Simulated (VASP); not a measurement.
```
CELL_PARAMETERS angstrom
      1.52766    -2.60274     0.00000
      1.52766     2.60274     0.00000
      0.00000     0.00000     3.17896
ATOMIC_POSITIONS crystal
  Ti 0.00000 0.00000 0.00000
  B  0.33333 0.66667 0.50000
  B  0.68553 0.35219 0.50000
```

The base run (VASP): PBE GGA, plane waves, VASP's PBE PAW potentials (set 64). Settings: 520 eV cut-off, 10×10×9 Γ-centred mesh, first-order Methfessel-Paxton smearing of 0.10 eV, potentials Ti_sv B.

One setting is varied; ΔE counts from the base run. The base run took about 40 core-seconds. Times come from single runs on busy shared machines, so they are rough: good to a factor of about 2.

Pressures at a finite cut-off, here 520 eV, hold a Pulay part, which wasn't tested here.

```
setting         cost over the base run  electronic steps  ΔE (meV/atom)  pressure (GPa)
--------------  ----------------------  ----------------  -------------  --------------
ISYM = 1          within a factor of 2                13            0.0            4.29
base run                     reference                13            0.0            4.29
SYMPREC = 1E-3    within a factor of 2                13            0.0            4.29
ISYM = 0          within a factor of 2                13            0.0            4.29
ISYM = -1                about 3 times                13            0.0            4.29
```

Left out are runs that failed, have no time on record or changed the cell.

The compound is TiB2 in the AlB2 type structure. The cell was not relaxed at this level, it is distorted from the ideal structure.
